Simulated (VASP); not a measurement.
# SrHg3 (Pm-3m) in VASP: a series of runs

The runs below take SrHg3 through single point, with PBEsol.

Everything below comes from runs of VASP 6.6.1. Logs are shortened: lines on timing, memory, paths and dates and some standing lists are left out, and cuts for length are marked.

## 1. The cell of the first run

It takes space group Pm-3m (No. 221, cubic). Conventional cell: a = 4.757 Å, b = 4.757 Å, c = 4.757 Å, α = 90.00°, β = 90.00°, γ = 90.00°. Within 4.4 Å of Sr (site symmetry m-3m) lie 12 Hg at 3.36 Å. Within 4.4 Å of Hg (site symmetry 4/mmm) lie 4 Sr at 3.36 Å and 8 Hg at 3.36 Å.

## 2. Single point, PBEsol (26.91 Å³/atom)

INCAR reads:

```
SYSTEM = SrHg3
  PREC = Accurate
  ENCUT = 520
  EDIFF = 1E-6
  ISMEAR = 0
  SIGMA = 0.05
  LREAL = .FALSE.
  LASPH = .TRUE.
  NELM = 100
  ALGO = Fast
  ISIF = 2
  LWAVE = .FALSE.
  LCHARG = .TRUE.
  GGA = PS
  LELF = .TRUE.
  LVHAR = .TRUE.
  NBANDS = 31
```

KPOINTS reads:

```
regular mesh
0
G
  8 8 8
  0 0 0
```

POSCAR reads:

```
SrHg3
1.0
    4.7566747740      0.0000000000      0.0000000000
    0.0000000000      4.7566747740      0.0000000000
    0.0000000000      0.0000000000      4.7566747740
Sr Hg
1 3
Direct
    0.0000000000      0.0000000000      0.0000000000
    0.0000000000      0.5000000000      0.5000000000
    0.5000000000      0.5000000000      0.0000000000
    0.5000000000      0.0000000000      0.5000000000
```

Potentials or basis: VASP PAW PBE potentials, release 64 (Sr_sv, Hg).

Command:

```console
> cat potpaw_PBE.64/Sr_sv/POTCAR potpaw_PBE.64/Hg/POTCAR > POTCAR
> mpirun -np 1 vasp_std > vasp.out
```

OUTCAR:

```text
SYSTEM = SrHg3
   PREC = Accurate
   ENCUT = 520
   EDIFF = 1E-6
   ISMEAR = 0
   LREAL = .FALSE.
   LASPH = .TRUE.
   NELM = 100
   ISIF = 2
   GGA = PS

 ion  position               nearest neighbor table
   1  0.000  0.000  0.000-   2 3.36   3 3.36   4 3.36   2 3.36   4 3.36   2 3.36   3 3.36   2 3.36
                             3 3.36   4 3.36   4 3.36   3 3.36
   2  0.000  0.500  0.500-   1 3.36   3 3.36   4 3.36   1 3.36   3 3.36   1 3.36   4 3.36   1 3.36
                             3 3.36   4 3.36   3 3.36   4 3.36
   3  0.500  0.500  0.000-   1 3.36   2 3.36   4 3.36   2 3.36   4 3.36   1 3.36   4 3.36   4 3.36
                             1 3.36   2 3.36   2 3.36   1 3.36
   4  0.500  0.000  0.500-   1 3.36   2 3.36   3 3.36   1 3.36   3 3.36   2 3.36   3 3.36   3 3.36
                             1 3.36   2 3.36   1 3.36   2 3.36

  LATTYP: Found a simple cubic cell.
 ALAT       =     4.7566747740

  Lattice vectors:

 A1 = (   4.7566747740,   0.0000000000,   0.0000000000)
 A2 = (   0.0000000000,   4.7566747740,   0.0000000000)
 A3 = (   0.0000000000,   0.0000000000,   4.7566747740)

Analysis of symmetry for initial positions (statically):
=====================================================================
 Subroutine PRICEL returns:
 Original cell was already a primitive cell.

 Routine SETGRP: Setting up the symmetry group for a
 simple cubic supercell.

 Subroutine GETGRP returns: Found 48 space group operations
 (whereof 48 operations were pure point group operations)
 out of a pool of 48 trial point group operations.

The static configuration has the point symmetry O_h .

Analysis of symmetry for dynamics (positions and initial velocities):
=====================================================================
 Subroutine PRICEL returns:
 Original cell was already a primitive cell.

 Routine SETGRP: Setting up the symmetry group for a
 simple cubic supercell.

 Subroutine GETGRP returns: Found 48 space group operations
 (whereof 48 operations were pure point group operations)
 out of a pool of 48 trial point group operations.

The dynamic configuration has the point symmetry O_h .

 Subroutine INISYM returns: Found 48 space group operations
 (whereof 48 operations are pure point group operations),
 and found     1 'primitive' translations

----------------------------------------------------------------------------------------

                                     Primitive cell

  volume of cell :     107.6243

  direct lattice vectors                    reciprocal lattice vectors
     4.756674774  0.000000000  0.000000000     0.210230896  0.000000000  0.000000000
     0.000000000  4.756674774  0.000000000     0.000000000  0.210230896  0.000000000
     0.000000000  0.000000000  4.756674774     0.000000000  0.000000000  0.210230896

  length of vectors
     4.756674774  4.756674774  4.756674774     0.210230896  0.210230896  0.210230896

  position of ions in fractional coordinates (direct lattice)
     0.000000000  0.000000000  0.000000000
     0.000000000  0.500000000  0.500000000
     0.500000000  0.500000000  0.000000000
     0.500000000  0.000000000  0.500000000

  ion indices of the primitive-cell ions
   primitive index   ion index
                 1           1
                 2           2
                 3           3
                 4           4

----------------------------------------------------------------------------------------

 KPOINTS: regular mesh

Automatic generation of k-mesh.
 Grid dimensions read from file:
 generate k-points for:    8    8    8

 Generating k-lattice:

  Cartesian coordinates                     Fractional coordinates (reciprocal lattice)
     0.026278862  0.000000000  0.000000000     0.125000000  0.000000000  0.000000000
     0.000000000  0.026278862  0.000000000     0.000000000  0.125000000  0.000000000
     0.000000000  0.000000000  0.026278862     0.000000000  0.000000000  0.125000000

  Length of vectors
     0.026278862  0.026278862  0.026278862

  Shift w.r.t. Gamma in fractional coordinates (k-lattice)
     0.000000000  0.000000000  0.000000000

 Subroutine IBZKPT returns following result:
 ===========================================

 Found     35 irreducible k-points:

 Following reciprocal coordinates:
            Coordinates               Weight
  0.000000  0.000000  0.000000      1.000000
  0.125000  0.000000  0.000000      6.000000
  0.250000  0.000000  0.000000      6.000000
  0.375000  0.000000  0.000000      6.000000
  0.500000  0.000000  0.000000      3.000000
  0.125000  0.125000  0.000000     12.000000
[... 16 lines left out ...]
  0.375000  0.375000  0.125000     24.000000
  0.500000  0.375000  0.125000     24.000000
 [... further k-points ...]
   k-points           NKPTS =     35   k-points in BZ     NKDIM =     35   number of bands    NBANDS=     31
   number of dos      NEDOS =    301   number of ions     NIONS =      4
   total plane-waves  NPLWV =  46656
   dimension x,y,z NGX =    36 NGY =   36 NGZ =   36
   dimension x,y,z NGXF=    72 NGYF=   72 NGZF=   72
   ions per type =               1   3
   NGX,Y,Z   is equivalent  to a cutoff of  12.58, 12.58, 12.58 a.u.
   NGXF,Y,Z  is equivalent  to a cutoff of  25.16, 25.16, 25.16 a.u.
 SYSTEM =  SrHg3
   PREC   = accura    normal or accurate (medium, high low for compatibility)
   ISTART =      0    job   : 0-new  1-cont  2-samecut
   ICHARG =      2    charge: 1-file 2-atom 10-const
   ISPIN  =      1    spin polarized calculation?
   LNONCOLLINEAR =      F non collinear calculations
   LSORBIT =      F    spin-orbit coupling
   LASPH  =      T    aspherical Exc in radial PAW
   ENCUT  =  520.0 eV  38.22 Ry    6.18 a.u.   8.84  8.84  8.84*2*pi/ulx,y,z
   NELM   =    100;   NELMIN=  2; NELMDL= -5     # of ELM steps
   EDIFF  = 0.1E-05   stopping-criterion for ELM
   LREAL  =      F    real-space projection
   EDIFFG = 0.1E-04   stopping-criterion for IOM
   NSW    =      0    number of steps for IOM
   IBRION =     -1    ionic relax: 0-MD 1-quasi-New 2-CG
   NFREE  =      0    steps in history (QN), initial steepest desc. (CG)
   ISIF   =      2    stress and relaxation
   ISYM   =      2    0-nonsym 1-usesym 2-fastsym
   POTIM  = 0.5000    time-step for ionic-motion
   TEBEG  =    0.0;   TEEND  =   0.0 temperature during run
   PSTRESS=    0.0 pullay stress
   NELECT =      46.0000    total number of electrons
   NUPDOWN=      -1.0000    fix difference up-down
   EMIN   =  10.00;   EMAX   =-10.00  energy-range for DOS
   EFERMI =   0.00;   METHOD = LEGACY
   ISMEAR =     0;   SIGMA  =   0.05  broadening in eV -4-tet -1-fermi 0-gaus
   EFERMI_NEDOS =   21; number of points for ismear=-14 and -15
   IALGO  =     68    algorithm
   IMIX   =      4    mixing-type and parameters
     AMIX     =   0.40;   BMIX     =  1.00
     AMIX_MAG =   1.60;   BMIX_MAG =  1.00
  volume/ion in A,a.u.               =      26.91       181.57
  Fermi-wavevector in a.u.,A,eV,Ry     =   1.233173  2.330359 20.690590  1.520715
  Thomas-Fermi vector in A             =   2.367914
   LORBIT       =      0    0 simple, 1 ext, 2 COOP (PROOUT), +10 PAW based schemes
   GGA     = PS    functional components
   LHFCALC =     F    Hartree Fock is set to
   AEXX    =    0.0000 exact exchange contribution
   IVDW    =     0    specifies the selected vdW correction
   LEPSILON=     F    determine dielectric tensor
   LRPA    =     F    only Hartree local field effects (RPA)
 non-spin polarized calculation
 RMM-DIIS sequential band-by-band and
 Gauss-broadening in eV      SIGMA  =   0.05
  energy-cutoff  :      520.00
  volume of cell :      107.62
 maximum number of plane-waves:      2945
 NGX is ok and might be reduce to    36
   NGX = 17   NGY = 17   NGZ = 17

 number of electron      46.0000011 magnetization

 Free energy of the ion-electron system (eV)
  ---------------------------------------------------
  ext. energy  EPLUGINS =         0.00000000
  ---------------------------------------------------
  free energy    TOTEN  =        -5.24213518 eV

  energy without entropy =       -5.23961502  energy(sigma->0) =       -5.24087510

 E-fermi :   2.7958     XC(G=0): -10.2748

 val. band max:        2.7810587337   @ k =   0.3750   0.2500   0.0000
 cond. band min:       2.9492831718   @ k =   0.5000   0.3750   0.3750
 fundamental gap:      0.1682244381
 Fermi energy:         2.7957915895

 k-point     1 :       0.0000    0.0000    0.0000
  band No.  band energies     occupation
      1     -32.8548      2.00000
      2     -14.9230      2.00000
      3     -14.9230      2.00000
      4     -14.9230      2.00000
      5      -5.3596      2.00000
      6      -4.9135      2.00000
[... 23 lines left out ...]
     30       7.6338      0.00000
     31       8.2062      0.00000

 k-point     2 :       0.1250    0.0000    0.0000
  band No.  band energies     occupation
      1     -32.8546      2.00000
      2     -14.9339      2.00000
      3     -14.9237      2.00000
      4     -14.9237      2.00000
      5      -5.2426      2.00000
      6      -4.8966      2.00000
[... 23 lines left out ...]
     30       7.7054      0.00000
     31       8.7428      0.00000

 k-point     3 :       0.2500    0.0000    0.0000
  band No.  band energies     occupation
      1     -32.8540      2.00000
      2     -14.9600      2.00000
      3     -14.9253      2.00000
      4     -14.9253      2.00000
      5      -4.9563      2.00000
      6      -4.8517      2.00000
[... 23 lines left out ...]
     30       7.7727      0.00000
     31       9.4737      0.00000

 k-point     4 :       0.3750    0.0000    0.0000
  band No.  band energies     occupation
      1     -32.8534      2.00000
      2     -14.9857      2.00000
      3     -14.9270      2.00000
      4     -14.9270      2.00000
      5      -4.7980      2.00000
      6      -4.7495      2.00000
[... 23 lines left out ...]
     30       7.8115      0.00000
     31       8.3493      0.00000

 k-point     5 :       0.5000    0.0000    0.0000
  band No.  band energies     occupation
      1     -32.8531      2.00000
      2     -14.9963      2.00000
      3     -14.9276      2.00000
      4     -14.9276      2.00000
      5      -4.7716      2.00000
      6      -4.7082      2.00000
[... 23 lines left out ...]
     30       7.7761      0.00000
     31       7.8493      0.00000
[... 542 lines left out ...]
     30       8.1106      0.00000
     31       8.9010      0.00000

 k-point    22 :       0.5000    0.2500    0.1250
  band No.  band energies     occupation
      1     -32.8523      2.00000
      2     -14.9852      2.00000
      3     -14.9532      2.00000
      4     -14.9347      2.00000
      5      -4.7330      2.00000
      6      -4.5733      2.00000
[... 23 lines left out ...]
     30       8.2772      0.00000
     31       8.9007      0.00000

 k-point    23 :       0.3750    0.3750    0.1250
  band No.  band energies     occupation
      1     -32.8521      2.00000
      2     -14.9745      2.00000
      3     -14.9689      2.00000
      4     -14.9352      2.00000
      5      -4.7366      2.00000
      6      -4.6236      2.00000
[... 23 lines left out ...]
     30       7.8638      0.00000
     31       8.8986      0.00000

 k-point    24 :       0.5000    0.3750    0.1250
  band No.  band energies     occupation
      1     -32.8519      2.00000
      2     -14.9790      2.00000
      3     -14.9696      2.00000
      4     -14.9354      2.00000
      5      -4.6742      2.00000
      6      -4.6339      2.00000
[... 23 lines left out ...]
     30       8.2079      0.00000
     31       8.6108      0.00000

 [... further k-points ...]

------------------------ aborting loop because EDIFF is reached ----------------------------------------

  FORCE on cell =-STRESS in cart. coord.  units (eV):
  Direction    XX          YY          ZZ          XY          YZ          ZX
  --------------------------------------------------------------------------------------
  -------------------------------------------------------------------------------------
  Total       -0.3730268     -0.3730268     -0.3730268      0.0000000     -0.0000000      0.0000000
  in kB       -5.5531612     -5.5531612     -5.5531612      0.0000000     -0.0000000      0.0000000
  external PRESSURE =      -5.5531612 kB  Pullay stress =       0.0000000 kB

 VOLUME and BASIS-vectors are now :
 -----------------------------------------------------------------------------
  energy-cutoff  :      520.00
  volume of cell :      107.62
      direct lattice vectors                 reciprocal lattice vectors
     4.756674774  0.000000000  0.000000000     0.210230896  0.000000000  0.000000000
     0.000000000  4.756674774  0.000000000     0.000000000  0.210230896  0.000000000
     0.000000000  0.000000000  4.756674774     0.000000000  0.000000000  0.210230896

 POSITION                                       TOTAL-FORCE (eV/Angst)
 -----------------------------------------------------------------------------------
      0.00000      0.00000      0.00000         0.000000      0.000000      0.000000
      0.00000      2.37834      2.37834         0.000000      0.000000      0.000000
      2.37834      2.37834      0.00000         0.000000      0.000000      0.000000
      2.37834      0.00000      2.37834         0.000000      0.000000      0.000000
 -----------------------------------------------------------------------------------
    total drift:                                0.000000      0.000000      0.000000

  FREE ENERGIE OF THE ION-ELECTRON SYSTEM (eV)
  ---------------------------------------------------
  free  energy   TOTEN  =        -5.2421351776 eV

  energy  without entropy=       -5.2396150179  energy(sigma->0) =       -5.24087510
```

Run time: 2.7 min. Hardware: 1 thread of Intel Xeon Platinum 8259CL at 2.50GHz (Skylake/Cascade Lake), shared host; peak memory 0.27 GiB.

Results:

```yaml
Free_energy: -5.2421 eV
Pressure: -0.6 GPa
Band_gap_on_the_k_mesh: zero (bands 23 and 24 overlap by 1.68 eV)
```

Caveat: the PAW data sets were made with another functional, which shifts forces and pressure a little; spin-orbit coupling is left out, which moves the levels of the heavy elements.

## 3. Single point, PBEsol (27.43 Å³/atom)

This run uses another cell than the first one, of 27.43 Å³/atom.

INCAR reads:

```
PREC = Accurate ; ENCUT = 520
EDIFF = 1E-7 ; ISMEAR = 0
SIGMA = 0.05 ; LREAL = False
LASPH = True ; NELM = 60
ALGO = Fast ; ISIF = 2
LWAVE = False ; LCHARG = True
GGA = PS ; LELF = True
LVHAR = True ; NBANDS = 31
```

KPOINTS reads:

```
Automatic mesh
0
Gamma
  8 8 8
```

POSCAR reads:

```
SrHg3
1.0
    4.7875631380      0.0000000000      0.0000000000
    0.0000000000      4.7875631380      0.0000000000
    0.0000000000      0.0000000000      4.7875631380
Sr Hg
1 3
Direct
    0.0000000000      0.0000000000      0.0000000000
    0.0000000000      0.5000000000      0.5000000000
    0.5000000000      0.5000000000      0.0000000000
    0.5000000000      0.0000000000      0.5000000000
```

Potentials or basis: VASP PAW PBE potentials, release 64 (Sr_sv, Hg).

Command:

```console
> cat potpaw_PBE.64/Sr_sv/POTCAR potpaw_PBE.64/Hg/POTCAR > POTCAR
> mpirun -np 1 vasp_std > vasp.out
```

Wall time 3.5 min (1 thread of Intel Xeon Platinum 8259CL at 2.50GHz (Skylake/Cascade Lake), shared host); peak memory 0.27 GiB.

The run converged. Its results:

* Free energy: -5.2313 eV
* Pressure: -1.2 GPa
* Band gap on the k mesh: zero (bands 23 and 24 overlap by 1.66 eV)

Levels at points of the mesh, in eV from the Fermi level:
| k point | band 19 | band 20 | band 21 | band 22 | band 23 | band 24 | band 25 | band 26 | band 27 | band 28 |
| --- | --- | --- | --- | --- | --- | --- | --- | --- | --- | --- |
| (0.00, 0.00, 0.00) | -6.19 | -6.19 | -1.55 | -1.55 | 0.24 | 0.24 | 0.24 | 4.32 | 4.32 | 4.32 |
| (0.50, 0.00, 0.00) | -6.19 | -6.09 | -5.56 | -1.00 | 0.49 | 0.49 | 0.92 | 2.89 | 3.49 | 3.49 |
| (0.50, 0.50, 0.00) | -6.66 | -5.20 | -3.91 | -3.91 | -2.00 | 1.54 | 1.54 | 3.08 | 4.02 | 4.02 |
| (0.50, 0.50, 0.50) | -6.32 | -3.26 | -3.26 | -3.26 | -1.61 | -0.69 | -0.69 | -0.69 | 4.33 | 4.83 |

Caveat: the PAW data sets were made with another functional, which shifts forces and pressure a little; spin-orbit coupling is left out, which moves the levels of the heavy elements.

## 4. Single point, PBEsol (25.32 Å³/atom)

This run uses another cell than the first one, of 25.32 Å³/atom.

INCAR reads:

```
SYSTEM = SrHg3
  PREC = Accurate
  ENCUT = 520
  EDIFF = 1E-6
  ISMEAR = 0
  SIGMA = 0.05
  LREAL = .False.
  LASPH = .True.
  NELM = 60
  ALGO = Normal
  ISIF = 2
  LWAVE = .False.
  LCHARG = .False.
  GGA = PS
  NBANDS = 31
```

KPOINTS reads:

```
regular mesh
0
Gamma
  8 8 8
  0 0 0
```

POSCAR reads:

```
SrHg3
1.0
    4.6615156403      0.0000000000      0.0000000000
    0.0000000000      4.6615156403      0.0000000000
    0.0000000000      0.0000000000      4.6615156403
Sr Hg
1 3
Direct
    0.0000000000      0.0000000000      0.0000000000
    0.0000000000      0.5000000000      0.5000000000
    0.5000000000      0.5000000000      0.0000000000
    0.5000000000      0.0000000000      0.5000000000
```

Command:

```console
> cat potpaw_PBE.64/Sr_sv/POTCAR potpaw_PBE.64/Hg/POTCAR > POTCAR
> mpirun -np 1 vasp_std > vasp.out
```

It took 1.9 min on 1 thread of Intel Xeon Platinum 8259CL at 2.50GHz (Skylake/Cascade Lake), shared host; peak memory 0.26 GiB.

It converged, with:

- Free energy: -5.2148 eV
- Pressure: 2.0 GPa
- Band gap on the k mesh: zero (bands 23 and 24 overlap by 1.72 eV)

Levels at points of the mesh, in eV from the Fermi level:
```
           k point  band 21  band 22  band 23  band 24  band 25  band 26
(0.00, 0.00, 0.00)    -1.38    -1.38     0.18     0.18     0.18     4.58
(0.50, 0.00, 0.00)    -5.83    -0.75     0.41     0.41     0.90     3.18
(0.50, 0.50, 0.00)    -3.91    -3.91    -2.18     1.55     1.55     3.26
(0.50, 0.50, 0.50)    -3.21    -3.21    -1.92    -0.75    -0.75    -0.75
```

Caveat: the PAW data sets were made with another functional, which shifts forces and pressure a little; spin-orbit coupling is left out, which moves the levels of the heavy elements.

## 5. Single point, PBEsol (25.85 Å³/atom)

This run uses another cell than the first one, of 25.85 Å³/atom.

INCAR reads:

```
SYSTEM = SrHg3
ALGO = Fast
EDIFF = 1E-7
ENCUT = 520
GGA = PS
ISIF = 2
ISMEAR = 0
LASPH = .True.
LCHARG = .False.
LREAL = .False.
LWAVE = .False.
NBANDS = 31
NELM = 80
PREC = Accurate
SIGMA = 0.05
```

KPOINTS reads:

```
k-points
0
Gamma
  8 8 8
  0 0 0
```

POSCAR reads:

```
SrHg3
1.0
    4.6936650400      0.0000000000      0.0000000000
    0.0000000000      4.6936650400      0.0000000000
    0.0000000000      0.0000000000      4.6936650400
Sr Hg
1 3
Direct
    0.0000000000      0.0000000000      0.0000000000
    0.0000000000      0.5000000000      0.5000000000
    0.5000000000      0.5000000000      0.0000000000
    0.5000000000      0.0000000000      0.5000000000
```

Command:

```console
> cat potpaw_PBE.64/Sr_sv/POTCAR potpaw_PBE.64/Hg/POTCAR > POTCAR
> mpirun -np 1 vasp_std > vasp.out
```

It took 3.7 min on 1 thread of Intel Xeon Platinum 8259CL at 2.50GHz (Skylake/Cascade Lake), shared host; peak memory 0.26 GiB.

Results (log left out):

| Item | Value |
| --- | --- |
| Free energy | -5.2353 eV |
| Pressure | 1.0 GPa |
| Band gap on the k mesh | zero (bands 23 and 24 overlap by 1.70 eV) |

Levels at points of the mesh, in eV from the Fermi level:
| k point | band 19 | band 20 | band 21 | band 22 | band 23 | band 24 | band 25 | band 26 | band 27 | band 28 |
| --- | --- | --- | --- | --- | --- | --- | --- | --- | --- | --- |
| (0.00, 0.00, 0.00) | -6.20 | -6.20 | -1.42 | -1.42 | 0.20 | 0.20 | 0.20 | 4.51 | 4.51 | 4.51 |
| (0.50, 0.00, 0.00) | -6.24 | -6.20 | -5.76 | -0.81 | 0.44 | 0.44 | 0.90 | 3.11 | 3.69 | 3.69 |
| (0.50, 0.50, 0.00) | -6.74 | -5.43 | -3.91 | -3.91 | -2.13 | 1.55 | 1.55 | 3.21 | 4.29 | 4.29 |
| (0.50, 0.50, 0.50) | -6.36 | -3.22 | -3.22 | -3.22 | -1.83 | -0.73 | -0.73 | -0.73 | 4.77 | 5.03 |

Caveat: the PAW data sets were made with another functional, which shifts forces and pressure a little; spin-orbit coupling is left out, which moves the levels of the heavy elements.

(Part 1 of 2 ends here.)
